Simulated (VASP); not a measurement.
# MnO2 (Pyrolusite): structure and properties in VASP, part 10 of 16

Wanted: the relaxed cell of MnO2 (Pyrolusite) and its properties. The start is a cell from a database of measured crystal structures.

VASP 6.6.1, plane waves and PAW; the level of theory is named at each step.

Still holding for the runs below: The magnetic order is the lowest of the few collinear ones that converged above; longer or canted patterns were not tried.

So far, gap on the k-mesh (eV): step 2 (magnetic order: ferromagnetic) 0.127; step 3 (magnetic order: antiferromagnetic within the cell) 0.376; step 6 (magnetic order: antiferromagnetic, q = (1/2, 1/2, 0)) 0.251; step 8 (full relaxation (r2SCAN + rVV10)) 0.383; step 10 (density, ELF and potential (r2SCAN + rVV10)) 0.384.

**11. Band structure (r2SCAN + rVV10)**

Level of this step: r2SCAN with rVV10, spin-polarised from an antiferromagnetic start; plane waves and PAW (Mn_pv, O) (VASP).

Levels along the symmetry lines show where the bands peak and cross; KPOINTS_OPT computes them in the converged potential.

The input, INCAR:

```
SYSTEM = MnO2
PREC = Accurate
ENCUT = 520
EDIFF = 1E-06
NELM = 100
ISMEAR = 0
SIGMA = 0.05
LREAL = .FALSE.
ALGO = Normal
METAGGA = R2SCAN
LUSE_VDW = .TRUE.
IVDW_NL = 2
BPARAM = 11.95
CPARAM = 0.0093
LASPH = .TRUE.
NBANDS = 44
ISPIN = 2
MAGMOM = 2.696 -2.696 -0.043 0.043 -0.043 0.043
LMAXMIX = 4
LORBIT = 11
LWAVE = .FALSE.
LCHARG = .FALSE.
KPAR = 8
```

The input, POSCAR:

```
MnO2
1.0
    4.3755429971      0.0000000000      0.0000000000
    0.0000000000      4.3755429971      0.0000000000
    0.0000000000      0.0000000000      2.8621429780
Mn O
2 4
Direct
    0.0000000000      0.0000000000      0.0000000000
    0.5000000000      0.5000000000      0.5000000000
    0.3045473266      0.3045473266      0.0000000000
    0.1954526734      0.8045473266      0.5000000000
    0.6954526734      0.6954526734      0.0000000000
    0.8045473266      0.1954526734      0.5000000000
```

The input, KPOINTS:

```
Automatic mesh
0
Gamma
5 5 8
0 0 0
```

The input, KPOINTS_OPT:

```
Line mode
16
Line-mode
Reciprocal
  0.00000000   0.00000000   0.00000000 GAMMA
  0.00000000   0.50000000   0.00000000 X

  0.00000000   0.50000000   0.00000000 X
  0.50000000   0.50000000   0.00000000 M

  0.50000000   0.50000000   0.00000000 M
  0.00000000   0.00000000   0.00000000 GAMMA

  0.00000000   0.00000000   0.00000000 GAMMA
  0.00000000   0.00000000   0.50000000 Z

  0.00000000   0.00000000   0.50000000 Z
  0.00000000   0.50000000   0.50000000 R

  0.00000000   0.50000000   0.50000000 R
  0.50000000   0.50000000   0.50000000 A

  0.50000000   0.50000000   0.50000000 A
  0.00000000   0.00000000   0.50000000 Z

  0.00000000   0.50000000   0.00000000 X
  0.00000000   0.50000000   0.50000000 R

  0.50000000   0.50000000   0.00000000 M
  0.50000000   0.50000000   0.50000000 A
```

Potentials, in the order of the species: Mn_pv and O (PBE family, release 64).

The run is started by

```
mpirun -np 8 vasp_std
```

Log:

```text
[... set-up lines as in an earlier step ...]
 entering main loop
       N       E                     dE             d eps       ncg     rms          rms(c)
Total rVV10 correction in eV:      1.2076701    50.7297694
Total rVV10 correction in eV:      1.2076701    50.7297694
Total rVV10 correction in eV:      1.2076701    50.7297694
Total rVV10 correction in eV:      1.2076701    50.7297694
Total rVV10 correction in eV:      1.2076701    50.7297694
Total rVV10 correction in eV:      1.2076701    50.7297694
Total rVV10 correction in eV:      1.2076701    50.7297694
Total rVV10 correction in eV:      1.2076701    50.7297694
DAV:   1     0.596819156726E+03    0.59682E+03   -0.26080E+04  5352   0.141E+03
DAV:   2    -0.354103325590E+02   -0.63223E+03   -0.57601E+03  5380   0.435E+02
DAV:   3    -0.925667193078E+02   -0.57156E+02   -0.55675E+02  5948   0.143E+02
DAV:   4    -0.935239626131E+02   -0.95724E+00   -0.95476E+00  5992   0.190E+01
DAV:   5    -0.935321498316E+02   -0.81872E-02   -0.81866E-02  5704   0.178E+00    0.463E+01
Total rVV10 correction in eV:      1.2394104    50.7297660
Total rVV10 correction in eV:      1.2394104    50.7297660
Total rVV10 correction in eV:      1.2394104    50.7297660
Total rVV10 correction in eV:      1.2394104    50.7297660
Total rVV10 correction in eV:      1.2394104    50.7297660
Total rVV10 correction in eV:      1.2394104    50.7297660
Total rVV10 correction in eV:      1.2394104    50.7297660
Total rVV10 correction in eV:      1.2394104    50.7297660
DAV:   6    -0.683418348091E+02    0.25190E+02   -0.41567E+01  5816   0.850E+01    0.428E+01
Total rVV10 correction in eV:      1.2461389    50.7297669
Total rVV10 correction in eV:      1.2461389    50.7297669
Total rVV10 correction in eV:      1.2461389    50.7297669
Total rVV10 correction in eV:      1.2461389    50.7297669
Total rVV10 correction in eV:      1.2461389    50.7297669
Total rVV10 correction in eV:      1.2461389    50.7297669
Total rVV10 correction in eV:      1.2461389    50.7297669
Total rVV10 correction in eV:      1.2461389    50.7297669
DAV:   7    -0.659812967442E+02    0.23605E+01   -0.34012E+01  5416   0.711E+01    0.195E+01
Total rVV10 correction in eV:      1.2629146    50.7297661
Total rVV10 correction in eV:      1.2629146    50.7297661
Total rVV10 correction in eV:      1.2629146    50.7297661
Total rVV10 correction in eV:      1.2629146    50.7297661
Total rVV10 correction in eV:      1.2629146    50.7297661
Total rVV10 correction in eV:      1.2629146    50.7297661
Total rVV10 correction in eV:      1.2629146    50.7297661
Total rVV10 correction in eV:      1.2629146    50.7297661
DAV:   8    -0.641177529024E+02    0.18635E+01   -0.18246E+00  5768   0.181E+01    0.696E+00
Total rVV10 correction in eV:      1.2727100    50.7297662
Total rVV10 correction in eV:      1.2727100    50.7297662
Total rVV10 correction in eV:      1.2727100    50.7297662
Total rVV10 correction in eV:      1.2727100    50.7297662
Total rVV10 correction in eV:      1.2727100    50.7297662
Total rVV10 correction in eV:      1.2727100    50.7297662
Total rVV10 correction in eV:      1.2727100    50.7297662
Total rVV10 correction in eV:      1.2727100    50.7297662
DAV:   9    -0.642295383027E+02   -0.11179E+00   -0.62648E-01  6496   0.838E+00    0.379E+00
Total rVV10 correction in eV:      1.2754049    50.7297663
Total rVV10 correction in eV:      1.2754049    50.7297663
Total rVV10 correction in eV:      1.2754049    50.7297663
Total rVV10 correction in eV:      1.2754049    50.7297663
Total rVV10 correction in eV:      1.2754049    50.7297663
Total rVV10 correction in eV:      1.2754049    50.7297663
Total rVV10 correction in eV:      1.2754049    50.7297663
Total rVV10 correction in eV:      1.2754049    50.7297663
DAV:  10    -0.642274846226E+02    0.20537E-02   -0.18685E-01  5768   0.362E+00    0.969E-01
Total rVV10 correction in eV:      1.2754755    50.7297662
Total rVV10 correction in eV:      1.2754755    50.7297662
Total rVV10 correction in eV:      1.2754755    50.7297662
Total rVV10 correction in eV:      1.2754755    50.7297662
Total rVV10 correction in eV:      1.2754755    50.7297662
Total rVV10 correction in eV:      1.2754755    50.7297662
Total rVV10 correction in eV:      1.2754755    50.7297662
Total rVV10 correction in eV:      1.2754755    50.7297662
DAV:  11    -0.642280648543E+02   -0.58023E-03   -0.13068E-02  5776   0.907E-01    0.433E-01
Total rVV10 correction in eV:      1.2758881    50.7297662
Total rVV10 correction in eV:      1.2758881    50.7297662
Total rVV10 correction in eV:      1.2758881    50.7297662
Total rVV10 correction in eV:      1.2758881    50.7297662
Total rVV10 correction in eV:      1.2758881    50.7297662
Total rVV10 correction in eV:      1.2758881    50.7297662
Total rVV10 correction in eV:      1.2758881    50.7297662
Total rVV10 correction in eV:      1.2758881    50.7297662
DAV:  12    -0.642287439090E+02   -0.67905E-03   -0.25073E-03  6236   0.307E-01    0.222E-01
Total rVV10 correction in eV:      1.2762278    50.7297662
Total rVV10 correction in eV:      1.2762278    50.7297662
Total rVV10 correction in eV:      1.2762278    50.7297662
Total rVV10 correction in eV:      1.2762278    50.7297662
Total rVV10 correction in eV:      1.2762278    50.7297662
Total rVV10 correction in eV:      1.2762278    50.7297662
Total rVV10 correction in eV:      1.2762278    50.7297662
Total rVV10 correction in eV:      1.2762278    50.7297662
DAV:  13    -0.642285738126E+02    0.17010E-03   -0.14250E-04  6444   0.205E-01    0.868E-02
Total rVV10 correction in eV:      1.2765189    50.7297662
Total rVV10 correction in eV:      1.2765189    50.7297662
Total rVV10 correction in eV:      1.2765189    50.7297662
Total rVV10 correction in eV:      1.2765189    50.7297662
Total rVV10 correction in eV:      1.2765189    50.7297662
Total rVV10 correction in eV:      1.2765189    50.7297662
Total rVV10 correction in eV:      1.2765189    50.7297662
Total rVV10 correction in eV:      1.2765189    50.7297662
DAV:  14    -0.642285770905E+02   -0.32779E-05   -0.82602E-05  5680   0.117E-01    0.344E-02
Total rVV10 correction in eV:      1.2765624    50.7297662
Total rVV10 correction in eV:      1.2765624    50.7297662
Total rVV10 correction in eV:      1.2765624    50.7297662
Total rVV10 correction in eV:      1.2765624    50.7297662
Total rVV10 correction in eV:      1.2765624    50.7297662
Total rVV10 correction in eV:      1.2765624    50.7297662
Total rVV10 correction in eV:      1.2765624    50.7297662
Total rVV10 correction in eV:      1.2765624    50.7297662
DAV:  15    -0.642285822423E+02   -0.51518E-05   -0.22503E-05  6332   0.383E-02    0.996E-03
Total rVV10 correction in eV:      1.2765517    50.7297662
Total rVV10 correction in eV:      1.2765517    50.7297662
Total rVV10 correction in eV:      1.2765517    50.7297662
Total rVV10 correction in eV:      1.2765517    50.7297662
Total rVV10 correction in eV:      1.2765517    50.7297662
Total rVV10 correction in eV:      1.2765517    50.7297662
Total rVV10 correction in eV:      1.2765517    50.7297662
Total rVV10 correction in eV:      1.2765517    50.7297662
DAV:  16    -0.642285802109E+02    0.20314E-05   -0.51597E-06  5324   0.139E-02    0.577E-03
Total rVV10 correction in eV:      1.2765396    50.7297662
Total rVV10 correction in eV:      1.2765396    50.7297662
Total rVV10 correction in eV:      1.2765396    50.7297662
Total rVV10 correction in eV:      1.2765396    50.7297662
Total rVV10 correction in eV:      1.2765396    50.7297662
Total rVV10 correction in eV:      1.2765396    50.7297662
Total rVV10 correction in eV:      1.2765396    50.7297662
Total rVV10 correction in eV:      1.2765396    50.7297662
DAV:  17    -0.642285760635E+02    0.41473E-05   -0.41449E-07  2984   0.895E-03    0.219E-03
Total rVV10 correction in eV:      1.2765319    50.7297662
Total rVV10 correction in eV:      1.2765319    50.7297662
Total rVV10 correction in eV:      1.2765319    50.7297662
Total rVV10 correction in eV:      1.2765319    50.7297662
Total rVV10 correction in eV:      1.2765319    50.7297662
Total rVV10 correction in eV:      1.2765319    50.7297662
Total rVV10 correction in eV:      1.2765319    50.7297662
Total rVV10 correction in eV:      1.2765319    50.7297662
DAV:  18    -0.642285793165E+02   -0.32529E-05   -0.98775E-08  2932   0.283E-03    0.129E-03
Total rVV10 correction in eV:      1.2765312    50.7297662
Total rVV10 correction in eV:      1.2765312    50.7297662
Total rVV10 correction in eV:      1.2765312    50.7297662
Total rVV10 correction in eV:      1.2765312    50.7297662
Total rVV10 correction in eV:      1.2765312    50.7297662
Total rVV10 correction in eV:      1.2765312    50.7297662
Total rVV10 correction in eV:      1.2765312    50.7297662
Total rVV10 correction in eV:      1.2765312    50.7297662
DAV:  19    -0.642285789069E+02    0.40962E-06   -0.26686E-08  2916   0.135E-03
Total rVV10 correction in eV:      1.2765295    50.7297662
Total rVV10 correction in eV:      1.2765295    50.7297662
Total rVV10 correction in eV:      1.2765295    50.7297662
Total rVV10 correction in eV:      1.2765295    50.7297662
Total rVV10 correction in eV:      1.2765295    50.7297662
Total rVV10 correction in eV:      1.2765295    50.7297662
Total rVV10 correction in eV:      1.2765295    50.7297662
Total rVV10 correction in eV:      1.2765295    50.7297662
Total rVV10 correction in eV:      1.2765302    50.7297662
Total rVV10 correction in eV:      1.2765302    50.7297662
Total rVV10 correction in eV:      1.2765302    50.7297662
Total rVV10 correction in eV:      1.2765302    50.7297662
Total rVV10 correction in eV:      1.2765302    50.7297662
Total rVV10 correction in eV:      1.2765302    50.7297662
Total rVV10 correction in eV:      1.2765302    50.7297662
Total rVV10 correction in eV:      1.2765302    50.7297662
   1 F= -.64228579E+02 E0= -.64228579E+02  d E =-.164651E-09  mag=     0.0000
 Start KPOINTS_OPT (optional k-point list driver)
k-point batch [1-30\144]
       N       E                     dE             ncg
DAV:   1     0.557612840679E+03   -0.22300E+05     5296
DAV:   2    -0.171057572541E+05   -0.17663E+05     5376
DAV:   3    -0.187207300661E+05   -0.16150E+04     6084
DAV:   4    -0.187492495364E+05   -0.28519E+02     6140
DAV:   5    -0.187495761463E+05   -0.32661E+00     6444
DAV:   6    -0.187495859289E+05   -0.97826E-02     6328
DAV:   7    -0.187495862845E+05   -0.35560E-03     6216
DAV:   8    -0.187495862984E+05   -0.13880E-04     5352
DAV:   9    -0.187495862989E+05   -0.48416E-06     3888
[...]
k-point batch [121-144\144]
       N       E                     dE             ncg
DAV:   1     0.710198146118E+04   -0.42942E+05     4272
DAV:   2    -0.687916533580E+04   -0.13981E+05     4280
DAV:   3    -0.813565441820E+04   -0.12565E+04     4836
DAV:   4    -0.815738894301E+04   -0.21735E+02     4664
DAV:   5    -0.815763989966E+04   -0.25096E+00     5168
DAV:   6    -0.815764814908E+04   -0.82494E-02     4868
DAV:   7    -0.815764847372E+04   -0.32463E-03     5132
DAV:   8    -0.815764848582E+04   -0.12103E-04     4020
DAV:   9    -0.815764848623E+04   -0.41539E-06     2844
```

Wall time 2.6 min (8 MPI ranks of Intel Xeon Platinum 8488C (Sapphire Rapids), shared host); peak memory 3.4 GiB; 21 min of CPU time.

Parts of OUTCAR (step 11):

```text
   k-points           NKPTS =     30   k-points in BZ     NKDIM =     30   number of bands    NBANDS=     44

   NELECT =      50.0000    total number of electrons

 E-fermi :   5.1754

 spin component 1
 k-point     1 :       0.0000    0.0000    0.0000
  band No.  band energies     occupation
    ...
     21       3.0503      1.00000
     22       3.5379      1.00000
     23       4.0715      1.00000
     24       4.1506      1.00000
     25       4.7421      1.00000
     26       5.3651      0.00000
     27       6.1079      0.00000
     28       6.8171      0.00000
     29       7.7910      0.00000
     30       8.7965      0.00000
    ...

 k-point     2 :       0.2000    0.0000    0.0000
  band No.  band energies     occupation
    ...
     21       2.7670      1.00000
     22       3.4714      1.00000
     23       3.6709      1.00000
     24       3.9729      1.00000
     25       4.5689      1.00000
     26       6.0798      0.00000
     27       6.3921      0.00000
     28       6.9908      0.00000
     29       7.7550      0.00000
     30       8.6059      0.00000
    ...

  Total        0.0085380      0.0085380      0.0189310      0.0000000      0.0000000      0.0000000
  in kB        0.2496389      0.2496389      0.5535131      0.0000000      0.0000000      0.0000000
  external PRESSURE =       0.3509303 kB  Pullay stress =       0.0000000 kB

 POSITION                                       TOTAL-FORCE (eV/Angst)
 -----------------------------------------------------------------------------------
      0.00000      0.00000      0.00000         0.000000      0.000000     -0.000000
      2.18777      2.18777      1.43107         0.000000      0.000000     -0.000000
      1.33256      1.33256      0.00000        -0.001903     -0.001903      0.000000
      0.85521      3.52033      1.43107         0.001903     -0.001903     -0.000000
      3.04298      3.04298      0.00000         0.001903      0.001903     -0.000000
      3.52033      0.85521      1.43107        -0.001903      0.001903     -0.000000
 -----------------------------------------------------------------------------------
    total drift:                                0.000000      0.000000      0.000000

  FREE ENERGIE OF THE ION-ELECTRON SYSTEM (eV)
  ---------------------------------------------------
  free  energy   TOTEN  =       -64.2285789069 eV

  energy  without entropy=      -64.2285789067  energy(sigma->0) =      -64.22857891

[... 11 parts as in an earlier step ...]

[... 9 further parts left out ...]
```

Numbers from this step:

```
SCF cycles                        : 19
bands                             : 44
pressure                          : 0.03509 GPa
least gap on mesh and path        : 0.3173 eV
least direct gap on mesh and path : 0.3173 eV
valence top at k                  : 0.5, 0.5, 0
conduction bottom at k            : 0.5, 0.5, 0
least direct gap at k             : 0.5, 0.5, 0
```

Spin up. Electronic bands along the path, in eV, zero at the valence-band top; v1 is the highest filled band, c1 the lowest empty one:

```
          point     v4     v3     v2     v1    c1    c2    c3    c4
              Γ  -1.49  -0.96  -0.88  -0.29  0.33  1.08  1.78  2.76
0.47 of the way  -1.57  -1.41  -1.09  -0.52  1.19  1.45  2.03  2.71
              X  -1.53  -1.39  -1.29  -0.83  1.65  2.01  2.63  2.79
0.47 of the way  -2.08  -1.82  -1.57  -0.28  1.16  1.51  2.73  2.87
              M  -2.38  -1.92  -1.88   0.00  0.32  1.06  2.79  2.98
0.47 of the way  -2.47  -1.40  -1.05  -0.25  1.07  1.45  2.40  2.80
              Γ  -1.49  -0.96  -0.88  -0.29  0.33  1.08  1.78  2.76
0.53 of the way  -2.13  -2.13  -0.92  -0.54  0.92  1.91  2.41  2.67
              Z  -2.67  -2.33  -1.06  -0.27  1.89  2.01  2.14  2.23
0.47 of the way  -2.72  -2.40  -1.13  -0.54  1.55  1.72  2.12  2.18
              R  -1.88  -1.78  -1.53  -1.28  1.16  1.58  2.08  2.21
0.47 of the way  -1.85  -1.57  -1.20  -1.06  1.54  1.86  1.98  2.19
              A  -2.04  -1.30  -0.78  -0.75  1.80  2.10  2.25  2.35
0.53 of the way  -2.68  -1.92  -1.17  -0.51  1.57  1.97  2.07  2.25
              Z  -2.67  -2.33  -1.06  -0.27  1.89  2.01  2.14  2.23
      jump to X  -1.53  -1.39  -1.29  -0.83  1.65  2.01  2.63  2.79
0.53 of the way  -2.27  -1.37  -1.02  -0.84  1.68  1.79  2.25  2.38
              R  -1.88  -1.78  -1.53  -1.28  1.16  1.58  2.08  2.21
      jump to M  -2.38  -1.92  -1.88   0.00  0.32  1.06  2.79  2.98
0.53 of the way  -2.27  -2.25  -1.54  -0.41  1.16  1.77  2.40  2.86
              A  -2.04  -1.30  -0.78  -0.75  1.80  2.10  2.25  2.35
```

Of the projections kept (Mn, O), the largest for each band there; the rest of the weight can lie on other orbitals:

```csv
point,v4,v3,v2,v1,c1,c2,c3,c4
Γ,O 0.94,O 0.98,O 0.99,O 0.97,Mn 0.95,Mn 0.95,Mn 0.92,Mn 0.88
X,O 0.53,O 0.76,O 0.95,O 0.52,Mn 0.92,Mn 0.93,Mn 0.86,Mn 0.61
M,O 0.90,O 0.93,O 0.93,O 0.59,Mn 0.95,Mn 0.95,Mn 0.80,Mn 0.78
Γ,O 0.94,O 0.98,O 0.99,O 0.97,Mn 0.95,Mn 0.95,Mn 0.92,Mn 0.88
Z,Mn 0.93,O 0.82,O 0.53,O 0.54,Mn 0.75,Mn 0.98,Mn 0.87,Mn 0.69
R,Mn 0.65,O 0.99,O 0.99,Mn 0.65,Mn 0.89,Mn 0.80,Mn 0.86,Mn 0.94
```

Spin down. The electronic bands at the labelled points (eV, zero at the valence-band top; v1 is the highest filled band, c1 the lowest empty one):

| point | v4 | v3 | v2 | v1 | c1 | c2 | c3 | c4 |
| --- | --- | --- | --- | --- | --- | --- | --- | --- |
| Γ | -1.49 | -0.96 | -0.88 | -0.29 | 0.33 | 1.08 | 1.78 | 2.76 |
| 0.47 of the way | -1.57 | -1.41 | -1.09 | -0.52 | 1.19 | 1.45 | 2.03 | 2.71 |
| X | -1.53 | -1.39 | -1.29 | -0.83 | 1.65 | 2.01 | 2.63 | 2.79 |
| 0.47 of the way | -2.08 | -1.82 | -1.57 | -0.28 | 1.16 | 1.51 | 2.73 | 2.87 |
| M | -2.38 | -1.92 | -1.88 | 0.00 | 0.32 | 1.06 | 2.79 | 2.98 |
| 0.47 of the way | -2.18 | -2.06 | -1.13 | -0.40 | 0.59 | 2.00 | 2.48 | 2.79 |
| Γ | -1.49 | -0.96 | -0.88 | -0.29 | 0.33 | 1.08 | 1.78 | 2.76 |
| 0.53 of the way | -2.13 | -2.13 | -0.92 | -0.54 | 0.92 | 1.91 | 2.41 | 2.67 |
| Z | -2.67 | -2.33 | -1.06 | -0.27 | 1.89 | 2.01 | 2.14 | 2.23 |
| 0.47 of the way | -2.72 | -2.40 | -1.13 | -0.54 | 1.55 | 1.72 | 2.12 | 2.18 |
| R | -1.88 | -1.78 | -1.53 | -1.28 | 1.16 | 1.58 | 2.08 | 2.21 |
| 0.47 of the way | -1.85 | -1.57 | -1.20 | -1.06 | 1.54 | 1.86 | 1.98 | 2.19 |
| A | -2.04 | -1.30 | -0.78 | -0.75 | 1.80 | 2.10 | 2.25 | 2.35 |
| 0.53 of the way | -2.38 | -2.15 | -0.97 | -0.91 | 1.14 | 1.94 | 2.12 | 2.17 |
| Z | -2.67 | -2.33 | -1.06 | -0.27 | 1.89 | 2.01 | 2.14 | 2.23 |
| jump to X | -1.53 | -1.39 | -1.29 | -0.83 | 1.65 | 2.01 | 2.63 | 2.79 |
| 0.53 of the way | -2.27 | -1.37 | -1.02 | -0.84 | 1.68 | 1.79 | 2.25 | 2.38 |
| R | -1.88 | -1.78 | -1.53 | -1.28 | 1.16 | 1.58 | 2.08 | 2.21 |
| jump to M | -2.38 | -1.92 | -1.88 | 0.00 | 0.32 | 1.06 | 2.79 | 2.98 |
| 0.53 of the way | -2.27 | -2.25 | -1.54 | -0.41 | 1.16 | 1.77 | 2.40 | 2.86 |
| A | -2.04 | -1.30 | -0.78 | -0.75 | 1.80 | 2.10 | 2.25 | 2.35 |

Of the projections kept (Mn, O), the largest for each band there; the rest of the weight can lie on other orbitals:

```csv
point,v4,v3,v2,v1,c1,c2,c3,c4
Γ,O 0.94,O 0.98,O 0.99,O 0.97,Mn 0.95,Mn 0.95,Mn 0.92,Mn 0.88
X,O 0.53,O 0.76,O 0.95,O 0.52,Mn 0.92,Mn 0.93,Mn 0.86,Mn 0.61
M,O 0.90,O 0.93,O 0.93,O 0.59,Mn 0.95,Mn 0.95,Mn 0.80,Mn 0.78
Γ,O 0.94,O 0.98,O 0.99,O 0.97,Mn 0.95,Mn 0.95,Mn 0.92,Mn 0.88
Z,Mn 0.93,O 0.82,O 0.53,O 0.54,Mn 0.75,Mn 0.98,Mn 0.87,Mn 0.69
R,Mn 0.65,O 0.99,O 0.99,Mn 0.65,Mn 0.89,Mn 0.80,Mn 0.86,Mn 0.94
```

The path lowers the gap by 0.07 eV against the mesh alone, so a band edge lies off the mesh.

Spin up: The path shows a direct gap of 0.32 eV (valence top at M, conduction bottom at M). Spin down: On this path the gap is direct, 0.32 eV, with the valence top at M and the conduction bottom at M.

(Part 10 of 16 ends here.)

[Lines on the potential files, build, host, timing and source positions are cut from VASP's logs without a mark.]

[Logs are printed without paths, hosts, clocks, repeated set-up lines and the standing remarks that a program may print on its own settings, such as how far it seeks lower states.]

[Hosts, paths, dates, database ids (printed as entryN), source tags and the programs' standing remarks are cut or masked in the printed files.]

[A measured line is paired with the nearest computed mode of its activity, which favours agreement.]

[In band tables of VASP the shares of atoms and orbitals are scaled to a sum of 1 inside the atoms' spheres.]
